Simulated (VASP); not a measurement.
# KLaSe₂ (strained I-III-VI2 or I-V-VI2 ordering on rocksalt lattice): one PBE single-point calculation in two programs

```yaml
crystal:
  lattice:
    - [2.20260, 1.27167, 7.65153]
    - [-2.20260, 1.27167, 7.65153]
    - [0.00000, -2.54334, 7.65153]
  atoms:
    - { symbol: K, position: [0.00000, 0.00000, 0.00000] }
    - { symbol: La, position: [0.50000, 0.50000, 0.50000] }
    - { symbol: Se, position: [0.23817, 0.23817, 0.23817] }
    - { symbol: Se, position: [0.76183, 0.76183, 0.76183] }
```

Each program uses its own PAW datasets. VASP's cell holds 32 valence electrons and the unnamed code's 52. The unnamed code's stress includes a Pulay correction; VASP's doesn't.

Cutoffs: 520 eV in VASP, 420 eV in the unnamed code. k meshes: 6×6×6 and 6×6×6.

```tsv
	VASP	unnamed code
gap between bands v and c	2.24 eV	2.25 eV
least direct gap	2.57 eV	2.57 eV
pressure	0.7 GPa	0.8 GPa
largest force	0.04 eV/Å	0.04 eV/Å
```

Band v is the last that the valence electrons fill when counted band by band, and c is the next. Levels in eV from the top of v, the unnamed code:

```json
{"point": "Γ", "v−1": "0.00", "v": "0.00", "c": "3.16", "c+1": "3.34"}
{"point": "T", "v−1": "-0.11", "v": "-0.11", "c": "3.10", "c+1": "3.33"}
{"point": "H_2", "v−1": "-0.89", "v": "-0.53", "c": "2.94", "c+1": "3.08"}
{"point": "H_0", "v−1": "-0.89", "v": "-0.53", "c": "2.94", "c+1": "3.08"}
{"point": "L", "v−1": "-0.67", "v": "-0.38", "c": "2.68", "c+1": "3.19"}
{"point": "S_0", "v−1": "-0.93", "v": "-0.54", "c": "2.96", "c+1": "3.12"}
{"point": "S_2", "v−1": "-0.93", "v": "-0.54", "c": "2.96", "c+1": "3.12"}
{"point": "F", "v−1": "-0.43", "v": "-0.32", "c": "2.25", "c+1": "3.17"}
```

VASP:

| point | v−1 | v | c | c+1 |
| --- | --- | --- | --- | --- |
| Γ | 0.00 | 0.00 | 3.22 | 3.33 |
| T | -0.11 | -0.11 | 3.15 | 3.39 |
| H_2 | -0.89 | -0.54 | 2.97 | 3.12 |
| H_0 | -0.89 | -0.54 | 2.97 | 3.12 |
| L | -0.67 | -0.38 | 2.67 | 3.24 |
| S_0 | -0.94 | -0.55 | 2.99 | 3.17 |
| S_2 | -0.94 | -0.55 | 2.99 | 3.17 |
| F | -0.43 | -0.33 | 2.24 | 3.22 |

Forces (eV/Å), VASP:

| atom | Fx | Fy | Fz |
| --- | --- | --- | --- |
| K | 0.000 | 0.000 | 0.000 |
| La | 0.000 | 0.000 | 0.000 |
| Se | 0.000 | 0.000 | -0.045 |
| Se | 0.000 | 0.000 | 0.045 |

unnamed code:

| atom | Fx | Fy | Fz |
| --- | --- | --- | --- |
| K | 0.000 | 0.000 | 0.000 |
| La | 0.000 | 0.000 | 0.000 |
| Se | 0.000 | 0.000 | -0.036 |
| Se | 0.000 | 0.000 | 0.036 |

The PBE single point behind this (4 atoms in its input) took 9 min of wall time on one MPI rank of Intel Xeon Platinum 8488C. Command: `mpirun -np 1 vasp_std`. The host was shared with other jobs.
